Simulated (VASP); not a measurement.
Method: revTPSS meta-GGA, VASP's PBE PAW potentials (set 64) (plane waves; VASP). For the first row: Numerical set-up: 520 eV cut-off, 13×13×13 Γ-centred mesh, first-order Methfessel-Paxton smearing of 0.10 eV, potentials Pb_d.

```tsv
system	energy (eV/atom)
Pb (fcc)	40.1108
Pb atom	43.2718
```

Atoms are spin-polarised in a large box without symmetry, with the spin fixed by Hund's rule, and may not be in the lowest state of each functional; no zero-point energy is added.  Spin-orbit coupling is left out. It lowers the energy of the free Pb atom (open 6p shell) much more than that of the crystal, so the cohesive energy without it comes out far too high.

The cohesive energy of Pb without spin-orbit coupling is 43.2718 − (40.1108) = 3.161 eV/atom. Measured: 2.030 eV/atom at 0 K (as given by Kittel, Introduction to Solid State Physics (2005); 0 K, 1 atm; zero-point vibration energy not added).

The compound is Pb in the fcc structure.
